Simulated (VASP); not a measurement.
# Ta3N3O (a cell with a defect) in VASP: relaxation of cell and atoms with LDA

Aim: the relaxation of cell and atoms of Ta3N3O (a cell with a defect) with LDA.

All numbers are computed with VASP 6.6.1; they aren't measurements. Logs are shortened: lines on timing, memory, paths and dates and some standing lists are left out, and cuts for length are marked.

## (1) Starting point

The cell holds a defect, 7 atoms: a = 4.400 Å, b = 4.400 Å, c = 4.400 Å, α = 90.00°, β = 90.00°, γ = 90.00°.

The cell was built by a generator and needn't be a form met in nature.

## (2) Relaxation of cell and atoms, LDA

File INCAR:

```
PREC     = Accurate       # precision mode
ENCUT    = 600            # plane-wave cutoff, eV
EDIFF    = 1E-6           # SCF threshold, eV
ISMEAR   = 1              # smearing method
SIGMA    = 0.2            # smearing width, eV
LREAL    = False          # projectors in reciprocal space
LASPH    = True           # aspherical terms in the spheres
NELM     = 100            # most SCF steps
ALGO     = Normal         # electronic algorithm
ISIF     = 3              # what is computed and relaxed
LWAVE    = False          # write WAVECAR
LCHARG   = False          # write CHGCAR
GGA      = CA             # functional
IBRION   = 2              # ionic algorithm
NSW      = 40             # ionic steps
EDIFFG   = -0.02          # ionic threshold
KPAR     = 4
```

File KPOINTS:

```
Automatic mesh
0
Gamma
  10 10 10
```

File POSCAR:

```
Ta3N3O
1.0
    4.4000000000      0.0000000000      0.0000000000
    0.0000000000      4.4000000000      0.0000000000
    0.0000000000      0.0000000000      4.4000000000
Ta N O
3 3 1
Direct
    0.0000000000      0.5000000000      0.5000000000
    0.5000000000      0.0000000000      0.5000000000
    0.5000000000      0.5000000000      0.0000000000
    0.5000000000      0.0000000000      0.0000000000
    0.0000000000      0.5000000000      0.0000000000
    0.0000000000      0.0000000000      0.5000000000
    0.5000000000      0.5000000000      0.5000000000
```

Potentials or basis: VASP PAW LDA potentials, release 64 (Ta_pv, N, O).

Command:

```sh
$ cat potpaw_LDA.64/Ta_pv/POTCAR potpaw_LDA.64/N/POTCAR potpaw_LDA.64/O/POTCAR > POTCAR
$ mpirun -np 4 vasp_std > vasp.out
```

OUTCAR:

```text
PREC = Accurate
   ENCUT = 600
   EDIFF = 1E-6
   ISMEAR = 1
   LREAL = False
   LASPH = True
   NELM = 100
   ISIF = 3
   GGA = CA
   IBRION = 2
   NSW = 40
   EDIFFG = -0.02

 ion  position               nearest neighbor table
   1  0.000  0.500  0.500-   5 2.20   6 2.20   7 2.20   5 2.20   6 2.20   7 2.20   3 3.11   2 3.11
                             2 3.11   2 3.11   3 3.11   3 3.11   3 3.11   2 3.11
   2  0.500  0.000  0.500-   4 2.20   6 2.20   7 2.20   4 2.20   7 2.20   6 2.20   3 3.11   1 3.11
                             3 3.11   1 3.11   3 3.11   1 3.11   3 3.11   1 3.11
   3  0.500  0.500  0.000-   4 2.20   5 2.20   7 2.20   7 2.20   4 2.20   5 2.20   2 3.11   2 3.11
                             2 3.11   1 3.11   2 3.11   1 3.11   1 3.11   1 3.11
   4  0.500  0.000  0.000-   2 2.20   3 2.20   2 2.20   3 2.20
   5  0.000  0.500  0.000-   1 2.20   3 2.20   1 2.20   3 2.20
   6  0.000  0.000  0.500-   1 2.20   2 2.20   1 2.20   2 2.20
   7  0.500  0.500  0.500-   1 2.20   2 2.20   3 2.20   3 2.20   2 2.20   1 2.20

  LATTYP: Found a simple cubic cell.
 ALAT       =     4.4000000000

  Lattice vectors:

 A1 = (   4.4000000000,   0.0000000000,   0.0000000000)
 A2 = (   0.0000000000,   4.4000000000,   0.0000000000)
 A3 = (   0.0000000000,   0.0000000000,   4.4000000000)

Analysis of symmetry for initial positions (statically):
=====================================================================
 Subroutine PRICEL returns:
 Original cell was already a primitive cell.

 Routine SETGRP: Setting up the symmetry group for a
 simple cubic supercell.

 Subroutine GETGRP returns: Found 48 space group operations
 (whereof 48 operations were pure point group operations)
 out of a pool of 48 trial point group operations.

The static configuration has the point symmetry O_h .

Analysis of symmetry for dynamics (positions and initial velocities):
=====================================================================
 Subroutine PRICEL returns:
 Original cell was already a primitive cell.

 Routine SETGRP: Setting up the symmetry group for a
 simple cubic supercell.

 Subroutine GETGRP returns: Found 48 space group operations
 (whereof 48 operations were pure point group operations)
 out of a pool of 48 trial point group operations.

The dynamic configuration has the point symmetry O_h .

 Subroutine INISYM returns: Found 48 space group operations
 (whereof 48 operations are pure point group operations),
 and found     1 'primitive' translations

----------------------------------------------------------------------------------------

                                     Primitive cell

[... 115 lines left out ...]
   ISMEAR =     1;   SIGMA  =   0.20  broadening in eV -4-tet -1-fermi 0-gaus
   EFERMI_NEDOS =   21; number of points for ismear=-14 and -15
   IALGO  =     38    algorithm
   IMIX   =      4    mixing-type and parameters
     AMIX     =   0.40;   BMIX     =  1.00
     AMIX_MAG =   1.60;   BMIX_MAG =  1.00
  volume/ion in A,a.u.               =      12.17        82.12
  Fermi-wavevector in a.u.,A,eV,Ry     =   1.406328  2.657575 26.909052  1.977760
  Thomas-Fermi vector in A             =   2.528700
   LORBIT       =      0    0 simple, 1 ext, 2 COOP (PROOUT), +10 PAW based schemes
   GGA     = CA    functional components
   LHFCALC =     F    Hartree Fock is set to
   AEXX    =    0.0000 exact exchange contribution
   IVDW    =     0    specifies the selected vdW correction
   LEPSILON=     F    determine dielectric tensor
   LRPA    =     F    only Hartree local field effects (RPA)
 conjugate gradient relaxation of ions
 non-spin polarized calculation
 Methfessel and Paxton  Order N= 1 SIGMA  =   0.20
  energy-cutoff  :      600.00
  volume of cell :       85.18
 maximum number of plane-waves:      2897
 NGX is ok and might be reduce to    36
   NGX = 17   NGY = 17   NGZ = 17

--------------------------------------- Ionic step        1  -------------------------------------------

 number of electron      54.0000010 magnetization

 Free energy of the ion-electron system (eV)
  ---------------------------------------------------
  ext. energy  EPLUGINS =         0.00000000
  ---------------------------------------------------
  free energy    TOTEN  =       -78.85448199 eV

  energy without entropy =      -78.85699497  energy(sigma->0) =      -78.85531965

------------------------ aborting loop because EDIFF is reached ----------------------------------------

  FORCE on cell =-STRESS in cart. coord.  units (eV):
  Direction    XX          YY          ZZ          XY          YZ          ZX
  --------------------------------------------------------------------------------------
  -------------------------------------------------------------------------------------
  Total      -15.3051999    -15.3051999    -15.3051999      0.0000000      0.0000000     -0.0000000
  in kB     -287.8667862   -287.8667862   -287.8667862      0.0000000      0.0000000     -0.0000000
  external PRESSURE =    -287.8667862 kB  Pullay stress =       0.0000000 kB
[... 151 lines left out ...]
--------------------------------------- Ionic step        5  -------------------------------------------

 number of electron      54.0000005 magnetization

 Free energy of the ion-electron system (eV)
  ---------------------------------------------------
  ext. energy  EPLUGINS =         0.00000000
  ---------------------------------------------------
  free energy    TOTEN  =       -79.72311503 eV

  energy without entropy =      -79.72245894  energy(sigma->0) =      -79.72289633

 E-fermi :   7.3197     XC(G=0): -12.9795

 val. band max:        7.3170127032   @ k =   0.3000   0.0000   0.0000
 cond. band min:       7.3324326841   @ k =   0.4000   0.3000   0.2000
 fundamental gap:      0.0154199809
 Fermi energy:         7.3197273107

 k-point     1 :       0.0000    0.0000    0.0000
  band No.  band energies     occupation
      1     -28.8671      2.00000
      2     -28.8671      2.00000
      3     -28.8671      2.00000
      4     -28.1294      2.00000
      5     -28.1294      2.00000
      6     -28.1294      2.00000
[... 829 lines left out ...]
     31       9.3157     -0.00000
     32       9.6243     -0.00000

 [... further k-points ...]

------------------------ aborting loop because EDIFF is reached ----------------------------------------

  FORCE on cell =-STRESS in cart. coord.  units (eV):
  Direction    XX          YY          ZZ          XY          YZ          ZX
  --------------------------------------------------------------------------------------
  -------------------------------------------------------------------------------------
  Total       -0.0169394     -0.0169394     -0.0169394      0.0000000      0.0000000     -0.0000000
  in kB       -0.3551126     -0.3551126     -0.3551126      0.0000000      0.0000000     -0.0000000
  external PRESSURE =      -0.3551126 kB  Pullay stress =       0.0000000 kB
[... 22 lines left out ...]
  FREE ENERGIE OF THE ION-ELECTRON SYSTEM (eV)
  ---------------------------------------------------
  free  energy   TOTEN  =       -79.7231150283 eV

  energy  without entropy=      -79.7224589420  energy(sigma->0) =      -79.72289633

 reached required accuracy - stopping structural energy minimisation
```

OSZICAR:

```text
N       E                     dE             d eps       ncg     rms          rms(c)
DAV:   1     0.524340583096E+03    0.52434E+03   -0.33299E+04  3616   0.193E+03
DAV:   2    -0.538232188070E+02   -0.57816E+03   -0.56978E+03  4232   0.505E+02
[... 46 lines left out ...]
   4 F= -.79722711E+02 E0= -.79722515E+02  d E =-.868229E+00
       N       E                     dE             d eps       ncg     rms          rms(c)
DAV:   1    -0.797242512719E+02   -0.15402E-02   -0.41120E-02  3664   0.184E+00    0.373E-01
DAV:   2    -0.797233706189E+02    0.88065E-03   -0.19583E-03  3784   0.323E-01    0.169E-01
DAV:   3    -0.797231153398E+02    0.25528E-03   -0.81756E-04  4080   0.208E-01    0.195E-02
DAV:   4    -0.797231149602E+02    0.37956E-06   -0.33338E-05  4712   0.369E-02    0.164E-02
DAV:   5    -0.797231150283E+02   -0.68039E-07   -0.15898E-06  2960   0.691E-03
   5 F= -.79723115E+02 E0= -.79722896E+02  d E =-.868633E+00
```

Wall time 85 s (4 MPI ranks of Intel Xeon Platinum 8488C (Sapphire Rapids), shared host); peak memory 0.3 GiB.

What came out:

```
Free energy                            : -79.7231 eV
Relaxed volume                         : 10.92 Å³/atom
Relaxed cell                           : a = 4.244 Å, b = 4.244 Å, c = 4.244 Å, α = 90.00°, β = 90.00°, γ = 90.00°
Space group after relaxing (to 0.05 Å) : Pm-3m (No. 221)
Energy gained by relaxing              : 124.1 meV/atom
Ionic steps                            : 5
Pressure after relaxing                : 0.0 GPa
Band gap on the k mesh                 : none (metal or under the smearing width)
```

The path:
```
step  energy change (eV)  largest force (eV/Å)  pressure (GPa)  volume (Å³)
   1              0.0000                0.0000          -28.79        85.18
   2              4.0823                0.0000          125.62        60.97
   3             -0.8628                0.0000           -2.83        77.08
   4             -0.8682                0.0000           -0.76        76.60
   5             -0.8686                0.0000           -0.04        76.43
```

Final structure:
```
Ta N O
1.0
     4.24373    0.00000    0.00000
     0.00000    4.24373    0.00000
     0.00000    0.00000    4.24373
Ta N O
3 3 1
Direct
  0.00000 0.50000 0.50000
  0.50000 0.00000 0.50000
  0.50000 0.50000 0.00000
  0.50000 0.00000 0.00000
  0.00000 0.50000 0.00000
  0.00000 0.00000 0.50000
  0.50000 0.50000 0.50000
```

Spin-orbit coupling is left out, which matters for the levels of Ta.
